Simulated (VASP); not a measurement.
Calculation: PBEsol GGA, VASP's PBE PAW potentials (set 64) (plane waves; VASP 6.6.1).

The input files of a VASP run:

### POSCAR
```
Mg
1
    3.2100000000     0.0000000000     0.0000000000
   -1.6050000000     2.7799420000     0.0000000000
    0.0000000000     0.0000000000     5.2100000000
Mg
2
Direct
  0.6666670000   0.3333330000   0.7500000000
  0.3333330000   0.6666670000   0.2500000000
```

KPOINTS:
```
Automatic mesh
0
Gamma
12 12 7
0 0 0
```

### INCAR
```
ALGO  =  Normal
EDIFF  =  1E-6
EDIFFG  =  -0.01
ENCUT  =  480
GGA  =  PS
IBRION  =  2
ISIF  =  3
ISMEAR  =  1
LASPH  =  .True.
LCHARG  =  .False.
LREAL  =  .False.
LWAVE  =  .False.
NELM  =  100
NSW  =  60
PREC  =  Accurate
SIGMA  =  0.1
SYSTEM  =  Mg
```

POTCAR, in this order: Mg (PBE.64 set). Program: vasp_std.

What VASP printed:

### OUTCAR
```
 ion  position               nearest neighbor table
   1  0.667  0.333  0.750-   2 3.20   2 3.20   2 3.20   2 3.20   2 3.20   2 3.20
   2  0.333  0.667  0.250-   1 3.20   1 3.20   1 3.20   1 3.20   1 3.20   1 3.20
  LATTYP: Found a hexagonal cell.
 ALAT       =     3.2100000000
 C/A-ratio  =     1.6230529595
 Subroutine PRICEL returns:
 Original cell was already a primitive cell.
 Subroutine GETGRP returns: Found 24 space group operations
The static configuration has the point symmetry D_3d.
 The point group associated with its full space group is D_6h.
The dynamic configuration has the point symmetry D_3d.
 Subroutine INISYM returns: Found 24 space group operations
 Subroutine IBZKPT returns following result:
 Found     76 irreducible k-points:

 Following reciprocal coordinates:
            Coordinates               Weight
  0.000000  0.000000  0.000000      1.000000
  0.083333  0.000000  0.000000      6.000000
  0.166667 -0.000000  0.000000      6.000000
  0.250000  0.000000  0.000000      6.000000
  0.333333 -0.000000  0.000000      6.000000
  0.416667 -0.000000  0.000000      6.000000
  0.500000  0.000000  0.000000      3.000000
...
```

File OSZICAR:
```
       N       E                     dE             d eps       ncg     rms          rms(c)
DAV:   1    -0.601260484326E+00   -0.60126E+00   -0.12381E+03   912   0.444E+02
DAV:   2    -0.344180229813E+01   -0.28405E+01   -0.26179E+01  1206   0.278E+01
DAV:   3    -0.346109694805E+01   -0.19295E-01   -0.19026E-01  1320   0.318E+00
DAV:   4    -0.346115309780E+01   -0.56150E-04   -0.56148E-04  1284   0.145E-01
DAV:   5    -0.346115333852E+01   -0.24072E-06   -0.24083E-06  1290   0.725E-03    0.973E-01
DAV:   6    -0.345064679492E+01    0.10507E-01   -0.64843E-04  1092   0.240E-01    0.620E-01
DAV:   7    -0.344095423411E+01    0.96926E-02   -0.27042E-03   990   0.436E-01    0.323E-02
DAV:   8    -0.344095952393E+01   -0.52898E-05   -0.15105E-05  1440   0.348E-02    0.637E-03
DAV:   9    -0.344095897080E+01    0.55312E-06   -0.94838E-07  1014   0.600E-03
   1 F= -.34409590E+01 E0= -.34406891E+01  d E =-.344096E+01
       N       E                     dE             d eps       ncg     rms          rms(c)
DAV:   1    -0.344814789925E+01   -0.71884E-02   -0.27052E-02  1224   0.105E+00    0.543E-02
DAV:   2    -0.344809972611E+01    0.48173E-04   -0.96857E-05  1092   0.744E-02    0.346E-02
DAV:   3    -0.344806087723E+01    0.38849E-04   -0.10390E-05  1182   0.209E-02    0.159E-03
DAV:   4    -0.344806054682E+01    0.33041E-06   -0.12298E-07   732   0.253E-03
   2 F= -.34480605E+01 E0= -.34480265E+01  d E =-.710158E-02
       N       E                     dE             d eps       ncg     rms          rms(c)
DAV:   1    -0.344881613407E+01   -0.75526E-03   -0.46677E-03  1218   0.441E-01    0.210E-02
DAV:   2    -0.344880961708E+01    0.65170E-05   -0.16239E-05  1080   0.306E-02    0.134E-02
DAV:   3    -0.344880498899E+01    0.46281E-05   -0.10648E-06  1014   0.777E-03    0.613E-04
DAV:   4    -0.344880486555E+01    0.12343E-06   -0.19256E-08   600   0.108E-03
   3 F= -.34488049E+01 E0= -.34488614E+01  d E =-.784589E-02
       N       E                     dE             d eps       ncg     rms          rms(c)
DAV:   1    -0.344909866795E+01   -0.29368E-03   -0.10883E-03  1266   0.182E-01    0.999E-03
DAV:   2    -0.344909725793E+01    0.14100E-05   -0.56231E-06  1032   0.181E-02    0.619E-03
DAV:   3    -0.344909605104E+01    0.12069E-05   -0.14632E-06   816   0.521E-03    0.163E-04
DAV:   4    -0.344909605031E+01    0.72622E-09   -0.32180E-08   558   0.140E-03
   4 F= -.34490961E+01 E0= -.34492239E+01  d E =-.291185E-03
       N       E                     dE             d eps       ncg     rms          rms(c)
DAV:   1    -0.344916948293E+01   -0.73432E-04   -0.51745E-04  1266   0.126E-01    0.833E-03
DAV:   2    -0.344916833467E+01    0.11483E-05   -0.27824E-06  1020   0.126E-02    0.516E-03
DAV:   3    -0.344916743926E+01    0.89541E-06   -0.94286E-07   684   0.414E-03
   5 F= -.34491674E+01 E0= -.34493138E+01  d E =-.362574E-03
```

File OUTCAR:
```
------------------------ aborting loop because EDIFF is reached ----------------------------------------
  FORCE on cell =-STRESS in cart. coord.  units (eV):
  Direction    XX          YY          ZZ          XY          YZ          ZX
  --------------------------------------------------------------------------------------
  Total        0.0135380      0.0135380      0.0008885      0.0000000      0.0000000     -0.0000000
  in kB        0.4831299      0.4831300      0.0317085      0.0000000      0.0000000     -0.0000000
  external PRESSURE =       0.3326561 kB  Pullay stress =       0.0000000 kB
  volume of cell :       44.90
      direct lattice vectors                 reciprocal lattice vectors
     3.190917451 -0.000000000  0.000000000     0.313389492  0.180935479  0.000000000
    -1.595458726  2.763416020 -0.000000000    -0.000000000  0.361870957  0.000000000
     0.000000000 -0.000000000  5.091432667    -0.000000000  0.000000000  0.196408372
 POSITION                                       TOTAL-FORCE (eV/Angst)
 -----------------------------------------------------------------------------------
      1.59546      0.92114      3.81857        -0.000000     -0.000000      0.000000
     -0.00000      1.84228      1.27286         0.000000      0.000000      0.000000
 -----------------------------------------------------------------------------------
    total drift:                                0.000005     -0.000003      0.000001
  FREE ENERGIE OF THE ION-ELECTRON SYSTEM (eV)
  ---------------------------------------------------
  free  energy   TOTEN  =        -3.4491674393 eV

  energy  without entropy=       -3.4496065053  energy(sigma->0) =       -3.44931379

 reached required accuracy - stopping structural energy minimisation
```
(Selected blocks of OUTCAR.)

### CONTCAR
```
Mg
   1.00000000000000
     3.1909174510737515   -0.0000000000000000    0.0000000000000000
    -1.5954587255368757    2.7634160196921087   -0.0000000000000000
     0.0000000000000000   -0.0000000000000000    5.0914326667529597
  Mg
     2
Direct
     0.6666669999999968    0.3333330000000032    0.7500000000000000
     0.3333330000000032    0.6666669999999968    0.2500000000000000
```

Energy and stress use the plane-wave basis of the starting cell.

The compound is Mg in the hcp structure. This run relaxes it on one k-mesh (12×12×7) with 0.1 eV smearing. The c/a ratio of Mg is soft and sensitive to both, so the marked shortening of c here may come from the mesh and shouldn't be taken as PBEsol's converged result. Symmetry was kept, so distortions that lower it aren't found.
